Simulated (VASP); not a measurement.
The cell holds one MgH2 (rutile) (110) slab, with vacuum along c, ions free to move until forces fall under 0.03 eV/Å, no reconstruction beyond this cell, dipole correction on. Ionisation potential and electron affinity count from the cell's own band edges, surface states included.

Here is the system:

```xyz
30
Lattice="3.0092 0.0000 0.0000 0.0000 6.3780 0.0000 0.0000 0.0000 30.9116" Properties=species:S:1:pos:R:3 pbc="T T T"
H      3.0092     3.1890     7.7838
H      3.0092     6.3780    11.0967
H      1.5046     5.1835     8.9813
H      1.5046     1.1945     8.9813
H      3.0092     3.1890    10.2991
H      0.0000     3.1890    14.1982
H      1.5046     1.9262    12.2963
H      1.5046     4.4518    12.2963
H      0.0000     6.3780    13.5509
H      3.0092     6.3780    17.3607
H      1.5046     5.1347    15.4558
H      1.5046     1.2433    15.4558
H      0.0000     3.1890    16.7134
H      3.0092     3.1890    20.6125
H      1.5046     1.9262    18.6153
H      1.5046     4.4518    18.6153
H      3.0092     6.3780    19.8149
H      1.5046     5.1835    21.9303
H      1.5046     1.1945    21.9303
H      3.0092     3.1890    23.1278
Mg     3.0092     6.3780     9.2390
Mg     1.5046     3.1890     8.8875
Mg     3.0092     3.1890    12.2244
Mg     1.5046     6.3780    12.3575
Mg     3.0092     6.3780    15.4558
Mg     1.5046     3.1890    15.4558
Mg     0.0000     3.1890    18.6873
Mg     1.5046     6.3780    18.5542
Mg     3.0092     6.3780    21.6727
Mg     1.5046     3.1890    22.0242
```

Computed with PBE GGA, VASP's PBE PAW potentials (set 64) (plane waves; VASP). Run with 400 eV cut-off, 7×3×1 Γ-centred mesh, Gaussian smearing of 0.050 eV, potentials H Mg.

```json
{
  "surface_energy": "0.48 J/m²",
  "ionisation_potential": "6.04 eV",
  "electron_affinity": "2.62 eV"
}
```

The cell is a thin slab with vacuum, built from MgH2 (rutile): (110) face.
